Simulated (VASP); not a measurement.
Input:

```
CELL_PARAMETERS angstrom
      1.77628    -3.07661     0.00000
      1.77628     3.07661     0.00000
      0.00000     0.00000    14.67156
ATOMIC_POSITIONS crystal
  Te 0.33333 0.66667 0.87340
  Te 0.66667 0.33333 0.37340
  Te 0.66667 0.33333 0.12660
  Te 0.33333 0.66667 0.62660
  Mo 0.33333 0.66667 0.25000
  Mo 0.66667 0.33333 0.75000
```

The numbers are results of PBE GGA, VASP's PBE PAW potentials (set 64) (plane waves; VASP), not measurements. Run with 500 eV cut-off, 7×7×2 Γ-centred mesh, Gaussian smearing of 0.050 eV, potentials Te Mo_sv.

Energy and stress use the plane-wave basis of the starting cell. Without a dispersion term in the relaxation, distances and binding between the weakly bound layers, chains or molecules are unreliable, and so is what depends on them.

Problem. The ions, cell shape and volume are relaxed. Predict the relaxed structure.

Solution. 
```
CELL_PARAMETERS angstrom
      1.77744    -3.07861     0.00000
      1.77744     3.07861     0.00000
      0.00000     0.00000    15.19239
ATOMIC_POSITIONS crystal
  Te 0.33333 0.66667 0.86917
  Te 0.66667 0.33333 0.36917
  Te 0.66667 0.33333 0.13083
  Te 0.33333 0.66667 0.63083
  Mo 0.33333 0.66667 0.25000
  Mo 0.66667 0.33333 0.75000
```
Space group P6_3/mmc (194), at a tolerance of 0.03 Å.

Problem. How do energy and volume change from the first to the last step?

Solution. The energy (σ→0) changes by -1.2 meV/atom and the volume by +3.7 %, in 21 ionic steps.

```json
[
 {"step": "1", "E(σ→0) (eV)": "-36.0661", "max force (eV/Å)": "0.016", "pressure (GPa)": "0.22", "volume (Å³)": "160.36"},
 {"step": "2", "E(σ→0) (eV)": "-36.0664", "max force (eV/Å)": "0.086", "pressure (GPa)": "-0.20", "volume (Å³)": "161.23"},
 {"step": "3", "E(σ→0) (eV)": "-36.0665", "max force (eV/Å)": "0.059", "pressure (GPa)": "-0.04", "volume (Å³)": "160.90"},
 {"step": "4", "E(σ→0) (eV)": "-36.0671", "max force (eV/Å)": "0.050", "pressure (GPa)": "-0.05", "volume (Å³)": "161.21"},
 {"step": "5", "E(σ→0) (eV)": "-36.0681", "max force (eV/Å)": "0.024", "pressure (GPa)": "-0.09", "volume (Å³)": "162.01"},
 {"step": "6", "E(σ→0) (eV)": "-36.0677", "max force (eV/Å)": "0.028", "pressure (GPa)": "-0.14", "volume (Å³)": "163.61"},
 {"step": "7", "E(σ→0) (eV)": "-36.0683", "max force (eV/Å)": "0.004", "pressure (GPa)": "-0.11", "volume (Å³)": "162.62"},
 {"step": "8", "E(σ→0) (eV)": "-36.0687", "max force (eV/Å)": "0.002", "pressure (GPa)": "-0.09", "volume (Å³)": "162.71"},
 {"step": "9", "E(σ→0) (eV)": "-36.0697", "max force (eV/Å)": "0.015", "pressure (GPa)": "0.02", "volume (Å³)": "162.98"},
 {"step": "10", "E(σ→0) (eV)": "-36.0710", "max force (eV/Å)": "0.044", "pressure (GPa)": "0.23", "volume (Å³)": "163.51"},
 {"step": "11", "E(σ→0) (eV)": "-36.0709", "max force (eV/Å)": "0.103", "pressure (GPa)": "0.65", "volume (Å³)": "164.57"},
 {"step": "12", "E(σ→0) (eV)": "-36.0714", "max force (eV/Å)": "0.081", "pressure (GPa)": "0.43", "volume (Å³)": "164.16"},
 {"step": "13", "E(σ→0) (eV)": "-36.0718", "max force (eV/Å)": "0.069", "pressure (GPa)": "0.41", "volume (Å³)": "164.40"},
 {"step": "14", "E(σ→0) (eV)": "-36.0728", "max force (eV/Å)": "0.035", "pressure (GPa)": "0.27", "volume (Å³)": "165.13"},
 {"step": "15", "E(σ→0) (eV)": "-36.0731", "max force (eV/Å)": "0.031", "pressure (GPa)": "0.00", "volume (Å³)": "166.58"},
 {"step": "16", "E(σ→0) (eV)": "-36.0732", "max force (eV/Å)": "0.012", "pressure (GPa)": "0.07", "volume (Å³)": "166.15"},
 {"step": "17", "E(σ→0) (eV)": "-36.0732", "max force (eV/Å)": "0.010", "pressure (GPa)": "0.08", "volume (Å³)": "166.11"},
 {"step": "18", "E(σ→0) (eV)": "-36.0731", "max force (eV/Å)": "0.013", "pressure (GPa)": "0.17", "volume (Å³)": "165.62"},
 {"step": "19", "E(σ→0) (eV)": "-36.0732", "max force (eV/Å)": "0.008", "pressure (GPa)": "0.09", "volume (Å³)": "166.07"},
 {"step": "20", "E(σ→0) (eV)": "-36.0733", "max force (eV/Å)": "0.009", "pressure (GPa)": "0.07", "volume (Å³)": "166.12"},
 {"step": "21", "E(σ→0) (eV)": "-36.0734", "max force (eV/Å)": "0.013", "pressure (GPa)": "-0.01", "volume (Å³)": "166.27"}
]
```

The compound is MoTe2 in the 2H layered structure. This run relaxes it. Symmetry was kept, so distortions that lower it aren't found.
